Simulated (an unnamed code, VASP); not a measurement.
## One calculation of TiSe, two programs

```xyz
4
Lattice="4.1784 0.0000 0.0000 0.0000 4.1784 0.0000 0.0000 0.0000 5.9844" Properties=species:S:1:pos:R:3 pbc="T T T"
Se    0.0125    2.1057    4.5540
Se    2.0589   -0.0198    1.4180
Ti   -0.0068   -0.0008    0.0231
Ti    2.0926    2.1017    0.0341
```

Change from the starting cell: atoms moved at random, drawn with an rms of 0.05 Å.

Alike in both runs: task single point; functional PBEsol; k mesh 7 × 7 × 5; occupations fermi-dirac, width 0.05 eV; no spin polarisation.

|  | VASP | unnamed code |
| --- | --- | --- |
| version | VASP 6.6.1 | unnamed code |
| potentials or method | VASP PAW PBE potentials, release 64 (Se, Ti_sv) | unnamed-code PAW |
| plane-wave cutoff (eV) | 520 | 420 |
| valence electrons in the cell | 36 | 56 |

The unnamed code gave:

* gap on the k mesh at the Fermi level (eV): none
* pressure (GPa): -2.5
* largest component of the traceless stress (GPa): 0.87
* rms of the force components (eV/Å): 0.250

Q: Which values does VASP return?

A: gap on the k mesh at the Fermi level (eV): none; pressure (GPa): -2.3; largest component of the traceless stress (GPa): 0.87; rms of the force components (eV/Å): 0.247.

Atom by atom the forces differ by 0.012 eV/Å (rms over components). A gap of «none» marks a metal or a gap that the smearing closes. The two sets of potentials don't hold the same shells in valence.

Caveats: the PAW data sets were made with another functional, which shifts forces and pressure a little (VASP); the PAW data sets come from PBE, with cores solved anew for the run's functional, which leaves a small shift of forces and pressure (unnamed code).

Cost of the runs:

|  | VASP | unnamed code |
| --- | --- | --- |
| wall time | not given | 26 s |
| run on | 1 core | 1 thread |
| processor | Intel Xeon 6975P-C (Granite Rapids) | Intel Xeon at 2.3 GHz |
| launch command | `mpirun -np 1 vasp_std > vasp.out` | `dft run input.yaml --threads 1 --pin off --max-ram 3584MiB --backend cpu --events-out ev --progress --plain --runs-dir out` |

Each run was timed once on a shared host, so it is rough. A run may also have computed things that aren't shown. The unnamed code was a development build.
